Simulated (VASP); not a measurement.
Data:

```xyz
2
Lattice="0.0000 2.9440 2.9440 2.9440 0.0000 2.9440 2.9440 2.9440 0.0000" Properties=species:S:1:pos:R:3 pbc="T T T"
Hg     0.0000     0.0000     0.0000
S      1.4720     1.4720     1.4720
```

Calculation: PBEsol GGA, VASP's PBE PAW potentials (set 64) (plane waves; VASP 6.6.1). Run with 480 eV cut-off, 10×10×10 Γ-centred mesh, first-order Methfessel-Paxton smearing of 0.10 eV, potentials Hg S.

Stress in GPa, positive for a compressed cell; the cube axes lie along x, y and z, and the ions stay on their sites.

| strain | σxx | σyy | σzz |
|---|---|---|---|
| none | -0.01 | -0.01 | -0.01 |
| εxx = +2.0 % | -1.39 | -1.04 | -1.04 |
| εxx = -0.5 %, εzz = -0.5 % | 0.64 | 0.56 | 0.64 |
| εyy = +1.0 % | -0.54 | -0.71 | -0.54 |

### Question
Fit C11 and C12 to these rows, and predict the stress for εxx = -3.0 %, εzz = -3.0 %.

### Answer
Least squares on Δσ_i = −C11 ε_i − C12 (ε_j + ε_k) over all components shown gives C11 = 70 GPa and C12 = 53 GPa, and so σxx, σyy, σzz = 3.67, 3.15, 3.67 GPa. The run gave 4.35, 3.98, 4.35 GPa; the difference holds the non-linear terms and numerical noise.

Left out are shears, moved atoms, failed runs and, from the fit, strains over 2.5 %.

The compound is HgS in the zinc blende structure, metacinnabar; cinnabar is the stable form.
